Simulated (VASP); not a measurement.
```xyz
3
Lattice="3.0394 0.0000 0.0000 -1.5197 2.6322 0.0000 0.0000 0.0000 16.4712" Properties=species:S:1:pos:R:3 pbc="T T T"
C      0.0000     0.0000     8.2356
Nb     0.0000     1.7548     9.4712
Nb     1.5197     0.8774     7.0000
```

Computed with PBE GGA, VASP's PBE PAW potentials (set 64) (plane waves; VASP 6.6.1). Run with 400 eV cut-off, 12×12×1 Γ-centred mesh, Fermi-Dirac smearing of 0.10 eV, potentials C Nb_sv.

At this cut-off the stress carries a Pulay error, which pulls relaxed volumes low. The cell holds a wide vacuum, so values per volume refer to the whole cell.

Problem. Which forces act on the atoms, in eV/Å?

Solution. 
```tsv
atom	Fx	Fy	Fz
C1	0.000	0.000	0.000
Nb2	0.000	0.000	-0.441
Nb3	0.000	0.000	0.441
```

Problem. Give the stress tensor in GPa (positive for a compressed cell).

Solution. 
```
 3.11   0.00   0.00
 0.00   3.11   0.00
 0.00   0.00  -1.75
```
The pressure is its mean diagonal, 1.49 GPa.

The cell is a sheet with vacuum, built from a generated structure.
